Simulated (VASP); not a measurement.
# B32N31 (a cell with a defect) in VASP: a series of runs

Runs on B32N31 (a cell with a defect). Level: HSE06. Tasks: single point.

All numbers are computed with VASP 6.6.1; they aren't measurements. Logs are shortened: lines on timing, memory, paths and dates and some standing lists are left out, and cuts for length are marked.

### 1 The cell of the first run

The cell holds a defect, 63 atoms: a = 7.161 Å, b = 7.161 Å, c = 7.161 Å, α = 90.00°, β = 90.00°, γ = 90.00°.

### 2 Single point, HSE06, collinear spin

File POSCAR:

```
B32N31
1.0
    7.1611229300      0.0000000000      0.0000000000
    0.0000000000      0.0000000000     -7.1611229300
    0.0000000000      7.1611229300      0.0000000000
B N
32 31
Direct
   -0.0011766148      0.0010545294     -0.0010964985
    0.0001307855      0.2499603282      0.2525541128
    0.2504407331     -0.0022644840      0.2505016013
    0.2524858960      0.2499544544      0.0002092344
   -0.0028955893     -0.0010964732      0.5001433591
   -0.0014206132      0.2475391839      0.7517173178
    0.2501557714     -0.0010903636      0.7531919526
    0.2411998256      0.2284465352      0.5090642761
   -0.0014442719      0.5023096155     -0.0013680307
   -0.0029006438      0.7509240510      0.2502242620
    0.2412061307      0.5213736036      0.2412755704
    0.2501534773      0.7509238950     -0.0028304692
    0.0001174626      0.4998356608      0.4978410296
   -0.0011761406      0.7487674986      0.7514618938
    0.2524812084      0.4998572421      0.7501622574
    0.2504458941      0.7520665368      0.4998919906
    0.5000790667     -0.0010998856     -0.0028282301
    0.5089624627      0.2284501650      0.2412806000
    0.7531274287     -0.0010869752      0.2502284459
    0.7516523374      0.2475460009     -0.0013359290
    0.4998098866     -0.0022526470      0.4998670271
    0.4977804300      0.2499773683      0.7501401859
    0.7514062962      0.0010556697      0.7514648205
    0.7500782195      0.2499768614      0.4978364017
    0.4977802700      0.4998346964      0.0001975710
    0.4998286988      0.7520621557      0.2505162698
    0.7500994206      0.4998495375      0.2525533355
    0.7514032105      0.7487677439     -0.0010954111
    0.5089121662      0.5213686453      0.5089992853
    0.5000699172      0.7509241768      0.7531990918
    0.7516362987      0.5022701727      0.7516923622
    0.7531325147      0.7509171733      0.5001329514
    0.1247572902      0.1216879846      0.3746031295
    0.1305341038      0.3756314730      0.1306070005
    0.3745435280      0.1216640903      0.1248039873
    0.1254905826      0.1257677424      0.8759588707
    0.1304961729      0.3741776663      0.6197985285
    0.3757000400      0.1217175924      0.6255152050
    0.3751205831      0.3749046836      0.8751823660
    0.1247841952      0.6280806378      0.3757750977
    0.1241488833      0.8745255080      0.1242219617
    0.3757072671      0.6280779606      0.1248583328
    0.3751223943      0.8748925943      0.3751889629
    0.1254932958      0.6240511360      0.8744219023
    0.1241432854      0.8752807220      0.6261518595
    0.3745471591      0.6281631307      0.6255993431
    0.3751209757      0.8749168431      0.8751944661
    0.6254617538      0.1217068172      0.3757594349
    0.6197467841      0.3741698848      0.1305575071
    0.8758947849      0.1257693600      0.1255695179
    0.8751136103      0.3749047729      0.3751885297
    0.6247482714      0.1257671653      0.8744080595
    0.6197623193      0.3756548703      0.6198245163
    0.8743456193      0.1257701701      0.6247991446
    0.8751303864      0.3749161307      0.8751940881
    0.6255218292      0.6281462343      0.3746151443
    0.6260925053      0.8752750823      0.1242158562
    0.8743545058      0.6240484226      0.1255753375
    0.8751328136      0.8749163777      0.3751862006
    0.6247468039      0.6240535350      0.8759631454
    0.6260954090      0.8745451730      0.6261552514
    0.8758940319      0.6240518264      0.6247998342
    0.8751188912      0.8749021447      0.8751881509
```

File INCAR.step1:

```
ALGO = Normal
EDIFF = 1E-5
ENCUT = 520
GGA = PE
ISIF = 2
ISMEAR = -1
ISPIN = 2
LASPH = T
LCHARG = F
LORBIT = 11
LREAL = Auto
LUSENCCL = F
LWAVE = T
MAGMOM = 0.01 0.01 0 0.01 0 0.01 0 -0.03 0.01 0 -0.03 0 0.01 0.01 0.01 0 0 -0.03 0 0.01 0 0.01 0.01 0.01 0.01 0 0.01 0.01 -0.03 0 0.01 0 0 0.03 0 0 0.03 0 0 0 0.01 0 0 0 0.01 0 -0.01 0 0.03 0 0 0 0.03 0 0 0 0.01 0 -0.01 0 0.01 0 0
NBANDS = 166
NELM = 150
NUPDOWN = 1.0
PREC = Accurate
SIGMA = 0.01
```

File INCAR.step2:

```
ALGO = Normal
EDIFF = 1E-7
ENCUT = 520
GGA = PE
HFSCREEN = 0.2079
ISIF = 2
ISMEAR = -1
ISPIN = 2
ISTART = 1
LASPH = T
LCHARG = F
LHFCALC = T
LORBIT = 11
LREAL = Auto
LUSENCCL = F
LWAVE = F
MAGMOM = 0.01 0.01 0 0.01 0 0.01 0 -0.03 0.01 0 -0.03 0 0.01 0.01 0.01 0 0 -0.03 0 0.01 0 0.01 0.01 0.01 0.01 0 0.01 0.01 -0.03 0 0.01 0 0 0.03 0 0 0.03 0 0 0 0.01 0 0 0 0.01 0 -0.01 0 0.03 0 0 0 0.03 0 0 0 0.01 0 -0.01 0 0.01 0 0
NBANDS = 166
NELM = 150
NUPDOWN = 1.0
PREC = Accurate
PRECFOCK = Fast
SIGMA = 0.01
```

File KPOINTS:

```
k-points
0
Gamma
  1 1 1
```

Potentials or basis: VASP PAW PBE potentials, release 64 (B, N).

The run is started by

```console
$ cat potpaw_PBE.64/B/POTCAR potpaw_PBE.64/N/POTCAR > POTCAR
$ cp INCAR.step1 INCAR
$ mpirun -np 1 vasp_gam > vasp.out
$ cp INCAR.step2 INCAR
$ mpirun -np 1 vasp_gam > vasp.out
```

OUTCAR:

```text
EDIFF = 1E-7
   ENCUT = 520
   GGA = PE
   HFSCREEN = 0.2079
   ISIF = 2
   ISMEAR = -1
   ISPIN = 2
   ISTART = 1
   LASPH = T
   LHFCALC = T
   LORBIT = 11
   LREAL = Auto
   NELM = 150
   NUPDOWN = 1.0
   PREC = Accurate
   PRECFOCK = Fast

 ion  position               nearest neighbor table
   1  0.999  0.001  0.999-  63 1.54  50 1.55  36 1.55  41 1.56
   2  0.000  0.250  0.253-  51 1.54  33 1.55  50 1.55  34 1.56
   3  0.250  0.998  0.251-  43 1.54  35 1.55  33 1.55  41 1.55
   4  0.252  0.250  0.000-  39 1.54  35 1.55  36 1.55  34 1.56
   5  0.997  0.999  0.500-  59 1.53  54 1.55  33 1.55  45 1.56
   6  0.999  0.248  0.752-  54 1.54  36 1.54  55 1.55  37 1.61
   7  0.250  0.999  0.753-  47 1.53  36 1.55  38 1.55  45 1.56
   8  0.241  0.228  0.509-  33 1.49  38 1.49  37 1.53
   9  0.999  0.502  0.999-  58 1.54  44 1.54  55 1.55  34 1.62
  10  0.997  0.751  0.250-  59 1.53  58 1.55  40 1.56  41 1.56
  11  0.241  0.521  0.241-  42 1.49  40 1.49  34 1.53
  12  0.250  0.751  0.997-  47 1.53  44 1.55  42 1.56  41 1.56
  13  0.000  0.500  0.498-  51 1.54  40 1.55  62 1.55  37 1.56
  14  0.999  0.749  0.751-  63 1.54  62 1.55  44 1.55  45 1.56
  15  0.252  0.500  0.750-  39 1.54  46 1.55  44 1.55  37 1.56
  16  0.250  0.752  0.500-  43 1.54  46 1.55  40 1.55  45 1.55
  17  0.500  0.999  0.997-  47 1.53  52 1.55  35 1.55  57 1.56
[... 44 lines left out ...]
  62  0.876  0.624  0.625-  31 1.54  32 1.55  14 1.55  13 1.55
  63  0.875  0.875  0.875-  14 1.54  28 1.54   1 1.54  23 1.54

  LATTYP: Found a simple cubic cell.
 ALAT       =     7.1611229300

  Lattice vectors:

 A1 = (   7.1611229300,   0.0000000000,   0.0000000000)
 A2 = (   0.0000000000,   0.0000000000,  -7.1611229300)
 A3 = (   0.0000000000,   7.1611229300,   0.0000000000)

Analysis of symmetry for initial positions (statically):
=====================================================================
 Subroutine PRICEL returns:
 Original cell was already a primitive cell.

 Routine SETGRP: Setting up the symmetry group for a
 simple cubic supercell.

 Subroutine GETGRP returns: Found  1 space group operations
 (whereof  1 operations were pure point group operations)
 out of a pool of 48 trial point group operations.

The static configuration has the point symmetry C_1 .

Analysis of symmetry for dynamics (positions and initial velocities):
=====================================================================
 Subroutine PRICEL returns:
 Original cell was already a primitive cell.

 Routine SETGRP: Setting up the symmetry group for a
 simple cubic supercell.
[... 267 lines left out ...]
  ext. energy  EPLUGINS =         0.00000000
  ---------------------------------------------------
  free energy    TOTEN  =      -630.58657916 eV

  energy without entropy =     -630.58657916  energy(sigma->0) =     -630.58657916

 E-fermi :   7.5983     XC(G=0): -10.5316

 val. band max:       11.7848279531   @ k =   0.0000   0.0000   0.0000
 cond. band min:      12.5870510588   @ k =   0.0000   0.0000   0.0000
 fundamental gap:      0.8022231057
 Fermi energy:        12.0977961575

 spin component 1

 k-point     1 :       0.0000    0.0000    0.0000
  band No.  band energies     occupation
      1     -15.7332      1.00000
      2     -13.7454      1.00000
      3     -13.7415      1.00000
      4     -13.6248      1.00000
      5     -13.5917      1.00000
      6     -13.5913      1.00000
[... 129 lines left out ...]
    136      15.2515      0.00000
    137      15.4744      0.00000
 Fermi energy:         7.5983272247

 spin component 2

 k-point     1 :       0.0000    0.0000    0.0000
  band No.  band energies     occupation
      1     -15.6965      1.00000
      2     -13.7097      1.00000
      3     -13.7014      1.00000
      4     -13.5879      1.00000
      5     -13.5663      1.00000
      6     -13.5658      1.00000
[... 129 lines left out ...]
    136      15.3715      0.00000
    137      15.5960      0.00000
 [bands above 137 left out]

------------------------ aborting loop because EDIFF is reached ----------------------------------------

  FORCE on cell =-STRESS in cart. coord.  units (eV):
  Direction    XX          YY          ZZ          XY          YZ          ZX
  --------------------------------------------------------------------------------------
  -------------------------------------------------------------------------------------
  Total       15.6922502     15.6814628     14.4022223     -0.0182968     -0.0075711      0.0002287
  in kB       68.4624473     68.4153839     62.8342891     -0.0798256     -0.0330315      0.0009979
  external PRESSURE =      66.5707068 kB  Pullay stress =       0.0000000 kB

 VOLUME and BASIS-vectors are now :
 -----------------------------------------------------------------------------
  energy-cutoff  :      520.00
  volume of cell :      367.23
      direct lattice vectors                 reciprocal lattice vectors
     7.161122930  0.000000000  0.000000000     0.139642904 -0.000000000  0.000000000
     0.000000000  0.000000000 -7.161122930     0.000000000  0.000000000 -0.139642904
     0.000000000  7.161122930  0.000000000    -0.000000000  0.139642904  0.000000000

 POSITION                                       TOTAL-FORCE (eV/Angst)
 -----------------------------------------------------------------------------------
      7.15270      7.15327     -0.00755         0.000770     -0.001284     -0.021794
      0.00094      1.80857     -1.79000         0.009372     -0.085009     -0.063759
      1.79344      1.79387     -7.14491        -0.053813     -0.053454      0.056638
      1.80808      0.00150     -1.78995        -0.085417      0.005615     -0.064156
      7.14039      3.58159     -7.15327         0.026842      0.124720     -0.041892
      7.15095      5.38314     -1.77266         0.046690     -0.043796     -0.246026
[... 55 lines left out ...]
      6.27238      4.47427     -4.46891         0.028307     -0.014883     -0.068922
      6.26683      6.26733     -6.26528        -0.000682     -0.001074     -0.003125
 -----------------------------------------------------------------------------------
    total drift:                                0.011906      0.012295      0.001978

  FREE ENERGIE OF THE ION-ELECTRON SYSTEM (eV)
  ---------------------------------------------------
  free  energy   TOTEN  =      -630.5865791579 eV

  energy  without entropy=     -630.5865791579  energy(sigma->0) =     -630.58657916

 total charge

# of ion       s       p       d       tot
------------------------------------------
    1        0.684   1.389   0.000   2.074
    2        0.683   1.380   0.000   2.062
    3        0.687   1.397   0.000   2.085
    4        0.682   1.380   0.000   2.062
    5        0.687   1.392   0.000   2.078
    6        0.680   1.362   0.000   2.041
[... 55 lines left out ...]
   62        1.220   2.809   0.000   4.029
   63        1.220   2.813   0.000   4.033
--------------------------------------------------
tot         59.918 131.009   0.000 190.927

 magnetization (x)

# of ion       s       p       d       tot
------------------------------------------
    1        0.000   0.007   0.000   0.007
    2        0.000   0.007   0.000   0.007
    3        0.000   0.007   0.000   0.007
    4        0.000   0.007   0.000   0.007
    5        0.000   0.007   0.000   0.007
    6        0.000   0.009   0.000   0.009
[... 55 lines left out ...]
   62        0.002  -0.004   0.000  -0.002
   63       -0.000  -0.005   0.000  -0.005
--------------------------------------------------
tot          0.140   0.125   0.000   0.265
```

It took 14 min on 1 × NVIDIA H100 80GB with 1 thread of AMD EPYC 7R13 (Zen 3), shared host; peak memory 1.4 GiB.

What came out:

* Free energy: -630.5866 eV
* Pressure: 6.7 GPa
* Largest force: 1.822 eV/Å
* Net moment: 1.00 μB per cell
* Valence electrons inside the program's atomic spheres: B 2.07, 2.06, 2.08, 2.04, 2.03 (each value once); N 4.04, 3.99, 4.03, 4.02, 4.05 (each value once)

Forces on the atoms (eV/Å):
```
B    0.001 -0.001 -0.022
B    0.009 -0.085 -0.064
B   -0.054 -0.053  0.057
B   -0.085  0.006 -0.064
B    0.027  0.125 -0.042
B    0.047 -0.044 -0.246
B   -0.123 -0.025 -0.042
B    0.028 -0.019 -1.821
B    0.053  0.051  0.252
B    0.030 -0.122  0.046
B    0.028  0.027  1.821
B   -0.121  0.029  0.046
B    0.012  0.082  0.059
B    0.000  0.003  0.025
B   -0.084 -0.005  0.062
B   -0.058  0.051 -0.054
B    0.127  0.026 -0.041
B   -0.013  0.026 -1.821
B   -0.025 -0.124 -0.041
B   -0.044  0.043 -0.245
B    0.052  0.054  0.052
B    0.081 -0.003 -0.061
B    0.002  0.003 -0.023
B   -0.005  0.083 -0.061
B    0.082  0.009  0.059
B    0.050 -0.058 -0.054
B   -0.006 -0.085  0.061
B    0.002 -0.001  0.025
B   -0.011 -0.015  1.822
B    0.129 -0.022  0.042
B   -0.044 -0.042  0.245
B   -0.022  0.128  0.041
N    0.289 -0.068 -0.182
N   -0.373 -0.374 -0.389
N   -0.070  0.293 -0.187
N    0.017  0.030  0.069
N   -0.366  0.367  0.392
N    0.066 -0.284 -0.178
N    0.001 -0.001  0.001
N    0.280  0.068  0.174
N    0.009  0.008 -0.036
N    0.068  0.278  0.173
N    0.001  0.000 -0.003
N    0.016 -0.033 -0.070
N    0.009 -0.008  0.032
N   -0.070 -0.299  0.193
N   -0.002 -0.002 -0.002
N   -0.288  0.066 -0.182
N    0.363 -0.363  0.392
N    0.029  0.015  0.069
N   -0.001  0.000  0.001
N   -0.017 -0.030  0.069
N    0.355  0.357 -0.394
N   -0.031 -0.015  0.069
N   -0.004 -0.003  0.001
N   -0.299 -0.068  0.191
N   -0.009  0.009  0.032
N   -0.033  0.014 -0.070
N   -0.004 -0.001 -0.002
N   -0.017  0.028 -0.069
N   -0.010 -0.009 -0.033
N    0.028 -0.015 -0.069
N   -0.001 -0.001 -0.003
```

Caveat: the k points lie up to 0.88 Å⁻¹ apart, too coarse for converged energies, forces and pressures; the PAW data sets were made with another functional, which shifts forces and pressure a little; the total moment is fixed, so each spin has its own Fermi level and the state may be an excited one.

(Continued in part 2 of 2.)
